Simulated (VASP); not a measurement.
# Band-edge properties of TiSi, part 2 of 3

The runs below take TiSi at its given cell and follow the band edges through several levels. The cell is generated by rule, not measured, and may not be a known phase.

VASP 6.6.1, plane waves and PAW; the level of theory is named at each step.

So far. Step 3 (Bands on a dense mesh): At -17.6 GPa the cell is away from the equilibrium volume of this level: left free, it would shrink.

The structure was built from a prototype and need not be the compound's stable phase.

## (4) Bands with spin-orbit coupling

This step: PBEsol, spin-orbit coupling; plane waves and PAW (Ti_sv, Si); invented cell (VASP 6.6.1).

Spin-orbit coupling can split and shift the band edges, more so for heavy elements, so the bands are solved again with spinors.

Contents of INCAR:

```
SYSTEM = TiSi
PREC = Accurate
ENCUT = 400
EDIFF = 1E-06
NELM = 100
ISMEAR = 0
SIGMA = 0.02
LREAL = .FALSE.
ALGO = Normal
GGA = PS
LNONCOLLINEAR = .TRUE.
MAGMOM = 0 0 0 0 0 0
NBANDS = 28
GGA_COMPAT = .FALSE.
LASPH = .TRUE.
LSORBIT = .TRUE.
LMAXMIX = 4
LORBIT = 11
LWAVE = .FALSE.
LCHARG = .FALSE.
KPAR = 4
ISIF = 2
```

Contents of POSCAR:

```
TiSi
1.0
    0.0000000000      2.7050000000      2.7050000000
    2.7050000000      0.0000000000      2.7050000000
    2.7050000000      2.7050000000      0.0000000000
Ti Si
1 1
Direct
    0.0000000000      0.0000000000      0.0000000000
    0.5000000000      0.5000000000      0.5000000000
```

Contents of KPOINTS:

```
Automatic mesh
0
Gamma
10 10 10
0 0 0
```

Contents of KPOINTS_OPT:

```
Line mode
16
Line-mode
Reciprocal
  0.00000000   0.00000000   0.00000000 GAMMA
  0.50000000   0.00000000   0.50000000 X

  0.50000000   0.00000000   0.50000000 X
  0.50000000   0.25000000   0.75000000 W

  0.50000000   0.25000000   0.75000000 W
  0.37500000   0.37500000   0.75000000 K

  0.37500000   0.37500000   0.75000000 K
  0.00000000   0.00000000   0.00000000 GAMMA

  0.00000000   0.00000000   0.00000000 GAMMA
  0.50000000   0.50000000   0.50000000 L

  0.50000000   0.50000000   0.50000000 L
  0.62500000   0.25000000   0.62500000 U

  0.62500000   0.25000000   0.62500000 U
  0.50000000   0.25000000   0.75000000 W

  0.50000000   0.25000000   0.75000000 W
  0.50000000   0.50000000   0.50000000 L

  0.50000000   0.50000000   0.50000000 L
  0.37500000   0.37500000   0.75000000 K

  0.62500000   0.25000000   0.62500000 U
  0.50000000   0.00000000   0.50000000 X
```

The projector-augmented-wave data sets are Ti_sv and Si (PBE family, release 64).

Run with:

```console
$ mpirun -np 4 vasp_ncl
```

The program printed:

```text
[... set-up lines as in an earlier step ...]
 entering main loop
       N       E                     dE             d eps       ncg     rms          rms(c)
DAV:   1     0.141257171854E+03    0.14126E+03   -0.63277E+03  2640   0.100E+03
DAV:   2    -0.327931722835E+01   -0.14454E+03   -0.13823E+03  2720   0.327E+02
DAV:   3    -0.166707595944E+02   -0.13391E+02   -0.13035E+02  4288   0.926E+01
DAV:   4    -0.176087882707E+02   -0.93803E+00   -0.92546E+00  3604   0.199E+01
DAV:   5    -0.176551850392E+02   -0.46397E-01   -0.46390E-01  3672   0.336E+00    0.111E+01
DAV:   6    -0.150716965880E+02    0.25835E+01   -0.11512E+01  3320   0.414E+01    0.620E+00
DAV:   7    -0.146427122527E+02    0.42898E+00   -0.40528E+00  2892   0.226E+01    0.289E+00
DAV:   8    -0.145791772100E+02    0.63535E-01   -0.20495E-01  3000   0.521E+00    0.943E-01
DAV:   9    -0.145807751597E+02   -0.15979E-02   -0.37108E-02  3304   0.134E+00    0.540E-01
DAV:  10    -0.145784252920E+02    0.23499E-02   -0.41023E-03  3084   0.890E-01    0.235E-01
DAV:  11    -0.145783249998E+02    0.10029E-03   -0.92898E-04  3248   0.314E-01    0.567E-02
DAV:  12    -0.145783191405E+02    0.58593E-05   -0.26674E-05  3080   0.577E-02    0.328E-02
DAV:  13    -0.145783176643E+02    0.14762E-05   -0.20254E-06  2836   0.133E-02    0.189E-02
DAV:  14    -0.145783176000E+02    0.64316E-07   -0.40767E-07  1560   0.721E-03
   1 F= -.14578318E+02 E0= -.14578258E+02  d E =-.118879E-03  mag=    -0.0000     0.0000     0.0000
 Start KPOINTS_OPT (optional k-point list driver)
k-point batch [1-47\160]
       N       E                     dE             ncg
DAV:   1    -0.381876801080E+04   -0.23822E+05     2632
DAV:   2    -0.105103421606E+05   -0.66916E+04     2760
DAV:   3    -0.111200039059E+05   -0.60966E+03     3852
DAV:   4    -0.111640610019E+05   -0.44057E+02     3548
DAV:   5    -0.111664637817E+05   -0.24028E+01     3420
DAV:   6    -0.111664817639E+05   -0.17982E-01     3212
DAV:   7    -0.111664822628E+05   -0.49897E-03     3524
DAV:   8    -0.111664822698E+05   -0.69896E-05     2896
DAV:   9    -0.111664822701E+05   -0.29514E-06     1896
[...]
k-point batch [142-160\160]
       N       E                     dE             ncg
DAV:   1     0.113940934972E+05   -0.11662E+05     1072
DAV:   2     0.870343168405E+04   -0.26907E+04     1124
DAV:   3     0.846715663406E+04   -0.23628E+03     1504
DAV:   4     0.845117183043E+04   -0.15985E+02     1492
DAV:   5     0.845030324588E+04   -0.86858E+00     1316
DAV:   6     0.845029804484E+04   -0.52010E-02     1268
DAV:   7     0.845029788326E+04   -0.16157E-03     1364
DAV:   8     0.845029788050E+04   -0.27595E-05     1120
DAV:   9     0.845029788038E+04   -0.12108E-06      748
```

Wall time 40 s (4 MPI ranks of Intel Xeon 6975P-C (Granite Rapids), shared host); peak memory 1.1 GiB.

OUTCAR, selected parts (step 4):

```text
The static configuration has the point symmetry O_h .

 Found     47 irreducible k-points:

   k-points           NKPTS =     47   k-points in BZ     NKDIM =     47   number of bands    NBANDS=     28

   NELECT =      16.0000    total number of electrons

 E-fermi :   6.3122

 k-point     1 :       0.0000    0.0000    0.0000
  band No.  band energies     occupation
    ...
      6     -26.8651      1.00000
      7     -26.8651      1.00000
      8     -26.8651      1.00000
      9      -3.0178      1.00000
     10      -3.0178      1.00000
     11       6.3817      0.00000
     12       6.3817      0.00000
     13       6.3817      0.00000
     14       6.3817      0.00000
     15       6.4049      0.00000
    ...

 k-point     2 :       0.1000    0.0000    0.0000
  band No.  band energies     occupation
    ...
     12       6.0899      1.00000
     13       6.2475      1.00000
     14       6.2475      1.00000
     15       6.2690      0.99889
     16       6.2690      0.99889
     17       6.5398      0.00000
     18       6.5398      0.00000
     19       6.5535      0.00000
     20       6.5535      0.00000
     21       8.6232      0.00000
    ...

  Total       -4.3269329     -4.3269329     -4.3269329     -0.0000000     -0.0000000      0.0000000
  in kB     -175.1293501   -175.1293501   -175.1293501     -0.0000000     -0.0000000      0.0000000
  external PRESSURE =    -175.1293501 kB  Pullay stress =       0.0000000 kB

  FREE ENERGIE OF THE ION-ELECTRON SYSTEM (eV)
  ---------------------------------------------------
  free  energy   TOTEN  =       -14.5783176000 eV

  energy  without entropy=      -14.5781987208  energy(sigma->0) =      -14.57825816

 Spin-Orbit-Coupling matrix elements
 Ion:    1  E_soc:     -0.0115107
 Ion:    2  E_soc:     -0.0005131

 total charge
# of ion       s       p       d       tot
------------------------------------------
    1        2.147   6.078   1.869  10.094
    2        0.792   0.858   0.000   1.650
--------------------------------------------------
tot          2.939   6.936   1.869  11.744

 magnetization (x)
# of ion       s       p       d       tot
------------------------------------------
    1        0.000  -0.000   0.000  -0.000
    2        0.000  -0.000   0.000  -0.000
--------------------------------------------------
tot          0.000  -0.000   0.000  -0.000

 magnetization (y)
# of ion       s       p       d       tot
------------------------------------------
    1       -0.000   0.000   0.000   0.000
    2        0.000   0.000   0.000   0.000
--------------------------------------------------
tot         -0.000   0.000   0.000   0.000

 magnetization (z)
# of ion       s       p       d       tot
------------------------------------------
    1        0.000  -0.000   0.000  -0.000
    2       -0.000   0.000   0.000   0.000
--------------------------------------------------
tot         -0.000  -0.000   0.000  -0.000

[... 8 parts as in an earlier step ...]

[... 5 further parts left out ...]
```

Numbers from this step:

| Property | Result |
| --- | --- |
| bands | 28 |
| irreducible k-points | 47 |
| free energy (TOTEN) | -14.58 eV |
| energy at zero smearing | -14.58 eV |
| Fermi energy | 6.312 eV |
| pressure | -17.51 GPa |

The spin moment in the PAW sphere vanishes on all atoms.

On-site spin-orbit energy by atom:

```
atom  on-site spin-orbit energy (eV)
 Ti1                         -0.0115
 Si2                         -0.0005
```

The electronic bands at the labelled points (eV, zero at the Fermi level; # counts the bands kept):

```
          point     #3     #4     #5     #6     #7     #8     #9    #10
              Γ   0.07   0.07   0.07   0.07   0.09   0.09   0.31   0.31
0.47 of the way  -1.86  -1.86  -0.53  -0.53  -0.14  -0.14  -0.12  -0.12
              X  -3.12  -3.12  -1.16  -1.16   0.16   0.16   0.20   0.20
0.47 of the way  -3.00  -3.00  -1.72  -1.72  -1.00  -1.00   0.78   0.78
              W  -2.53  -2.53  -2.52  -2.52  -1.83  -1.83   1.47   1.47
0.47 of the way  -2.74  -2.74  -2.55  -2.55  -1.40  -1.40   0.98   0.98
              K  -2.83  -2.83  -2.66  -2.66  -0.91  -0.91   0.57   0.57
0.47 of the way  -2.28  -2.28  -1.49  -1.49  -1.14  -1.14   0.65   0.65
              Γ   0.07   0.07   0.07   0.07   0.09   0.09   0.31   0.31
0.53 of the way  -2.02  -2.02  -0.91  -0.91  -0.91  -0.91   0.69   0.69
              L  -4.39  -4.39  -1.47  -1.47  -1.46  -1.46   1.30   1.30
0.53 of the way  -3.85  -3.85  -1.98  -1.98  -1.28  -1.28   1.13   1.13
              U  -2.83  -2.83  -2.66  -2.66  -0.91  -0.91   0.57   0.57
0.53 of the way  -2.74  -2.74  -2.55  -2.55  -1.40  -1.40   0.98   0.98
              W  -2.53  -2.53  -2.52  -2.52  -1.83  -1.83   1.47   1.47
0.47 of the way  -3.68  -3.68  -2.06  -2.06  -1.33  -1.33   1.20   1.20
              L  -4.39  -4.39  -1.47  -1.47  -1.46  -1.46   1.30   1.30
0.53 of the way  -3.85  -3.85  -1.98  -1.98  -1.28  -1.28   1.13   1.13
              K  -2.83  -2.83  -2.66  -2.66  -0.91  -0.91   0.57   0.57
      jump to U  -2.83  -2.83  -2.66  -2.66  -0.91  -0.91   0.57   0.57
0.47 of the way  -3.04  -3.04  -1.72  -1.72  -0.41  -0.41   0.21   0.21
              X  -3.12  -3.12  -1.16  -1.16   0.16   0.16   0.20   0.20
```

Of the projections kept (Ti, Si), the largest for each band there; the rest of the weight can lie on other orbitals:

```
point       #3       #4       #5       #6       #7       #8       #9      #10
    Γ  Ti 1.00  Ti 1.00  Ti 1.00  Ti 1.00  Ti 1.00  Ti 1.00  Ti 1.00  Ti 1.00
    X  Si 0.67  Si 0.67  Ti 1.00  Ti 1.00  Si 0.77  Si 0.77  Si 0.78  Si 0.78
    W  Ti 0.54  Ti 0.54  Ti 0.54  Ti 0.54  Ti 0.62  Ti 0.62  Ti 0.92  Ti 0.92
    K  Si 0.56  Si 0.56  Ti 0.61  Ti 0.61  Ti 0.70  Ti 0.70  Ti 0.91  Ti 0.91
    Γ  Ti 1.00  Ti 1.00  Ti 1.00  Ti 1.00  Ti 1.00  Ti 1.00  Ti 1.00  Ti 1.00
    L  Ti 0.56  Ti 0.56  Ti 0.76  Ti 0.76  Ti 0.76  Ti 0.76  Ti 1.00  Ti 1.00
```

## (5) Orbitals for bands with HSE06

This step: PBE; plane waves and PAW (Ti_sv, Si); invented cell (VASP 6.6.1).

The hybrid starts from PBE orbitals, which saves many expensive cycles.

Contents of INCAR:

```
SYSTEM = TiSi
PREC = Accurate
ENCUT = 400
EDIFF = 1E-05
NELM = 100
ISMEAR = 0
SIGMA = 0.02
LREAL = .FALSE.
ALGO = Normal
GGA = PE
NBANDS = 14
LASPH = .TRUE.
LORBIT = 11
LWAVE = .TRUE.
LCHARG = .FALSE.
KPAR = 4
```

POSCAR is that of step 4.

Contents of KPOINTS:

```
Automatic mesh
0
Gamma
6 6 6
0 0 0
```

Run with:

```console
$ mpirun -np 4 vasp_std
```

The program printed:

```text
[banner, memory and clock lines left out]
running    4 mpi-ranks, on    1 nodes
 distrk:  each k-point on    1 cores,    4 groups
 distr:  one band on    1 cores,    1 groups

 POSCAR found type information on POSCAR TiSi
 POSCAR found :  2 types and       2 ions
 LDA part: xc-table for (Slater+PW92), standard interpolation
 POSCAR, INCAR and KPOINTS ok, starting setup
 FFT: planning ... GRIDC
 FFT: planning ... GRID_SOFT
 FFT: planning ... GRID
 WAVECAR not read
 entering main loop
       N       E                     dE             d eps       ncg     rms          rms(c)
DAV:   1     0.893710581976E+02    0.89371E+02   -0.67368E+03   454   0.974E+02
DAV:   2    -0.109710193168E+02   -0.10034E+03   -0.95280E+02   514   0.274E+02
DAV:   3    -0.166158187576E+02   -0.56448E+01   -0.55591E+01   680   0.639E+01
DAV:   4    -0.167867968991E+02   -0.17098E+00   -0.17081E+00   544   0.100E+01
DAV:   5    -0.167926240540E+02   -0.58272E-02   -0.58270E-02   620   0.171E+00    0.108E+01
DAV:   6    -0.143503685636E+02    0.24423E+01   -0.11760E+01   582   0.409E+01    0.657E+00
DAV:   7    -0.138434271227E+02    0.50694E+00   -0.38351E+00   488   0.214E+01    0.263E+00
DAV:   8    -0.138101429221E+02    0.33284E-01   -0.35287E-01   494   0.728E+00    0.134E+00
DAV:   9    -0.137811678954E+02    0.28975E-01   -0.58360E-02   532   0.322E+00    0.357E-01
DAV:  10    -0.137817195313E+02   -0.55164E-03   -0.28948E-03   556   0.470E-01    0.340E-01
DAV:  11    -0.137813140086E+02    0.40552E-03   -0.14833E-03   484   0.449E-01    0.142E-01
DAV:  12    -0.137812780987E+02    0.35910E-04   -0.11329E-04   484   0.873E-02    0.186E-02
DAV:  13    -0.137812776365E+02    0.46221E-06   -0.37654E-06   360   0.235E-02
   1 F= -.13781278E+02 E0= -.13780778E+02  d E =-.998642E-03
 writing wavefunctions
```

Elapsed: 2.4 s, on 4 MPI ranks; peak memory 0.56 GiB; 8 s of CPU time.

OUTCAR, selected parts (step 5):

```text
   k-points           NKPTS =     16   k-points in BZ     NKDIM =     16   number of bands    NBANDS=     14

   NELECT =      16.0000    total number of electrons

 E-fermi :   6.3432

 k-point     1 :       0.0000    0.0000    0.0000
  band No.  band energies     occupation
      1     -50.8991      2.00000
      2     -27.1267      2.00000
      3     -27.1267      2.00000
      4     -27.1267      2.00000
      5      -2.9393      2.00000
      6       6.5081      0.00000
      7       6.5081      0.00000
      8       6.5081      0.00000
      9       6.6871      0.00000
     10       6.6871      0.00000
    ...

  Total       -3.6344359     -3.6344359     -3.6344359      0.0000000     -0.0000000      0.0000000
  in kB     -147.1010574   -147.1010574   -147.1010574      0.0000000     -0.0000000      0.0000000
  external PRESSURE =    -147.1010574 kB  Pullay stress =       0.0000000 kB

 POSITION                                       TOTAL-FORCE (eV/Angst)
 -----------------------------------------------------------------------------------
      0.00000      0.00000      0.00000        -0.000000      0.000000     -0.000000
      2.70500      2.70500      2.70500         0.000000     -0.000000      0.000000
 -----------------------------------------------------------------------------------
    total drift:                               -0.000000      0.000000      0.000000

  FREE ENERGIE OF THE ION-ELECTRON SYSTEM (eV)
  ---------------------------------------------------
  free  energy   TOTEN  =       -13.7812776365 eV

  energy  without entropy=      -13.7802789949  energy(sigma->0) =      -13.78077832

[... 6 parts as in an earlier step ...]

[... 10 further parts left out ...]
```

The k-mesh is coarse for a metal.

This step gave:

```yaml
scf_cycles: 13
bands: 14
irreducible_k_points: 16
free_energy_toten: -13.78 eV
energy_at_zero_smearing: -13.78 eV
fermi_energy: 6.343 eV
pressure: -14.71 GPa
```

The run ends at a pressure of -14.71 GPa.

[end of part 2 of 3]

[Lines on the potential files, build, host, timing and source positions are cut from VASP's logs without a mark.]

[Logs are printed without paths, hosts, clocks, repeated set-up lines and the standing remarks that a program may print on its own settings, such as how far it seeks lower states.]

[Hosts, paths, dates, database ids (printed as entryN), source tags and the programs' standing remarks are cut or masked in the printed files.]

[In band tables of VASP the shares of atoms and orbitals are scaled to a sum of 1 inside the atoms' spheres.]
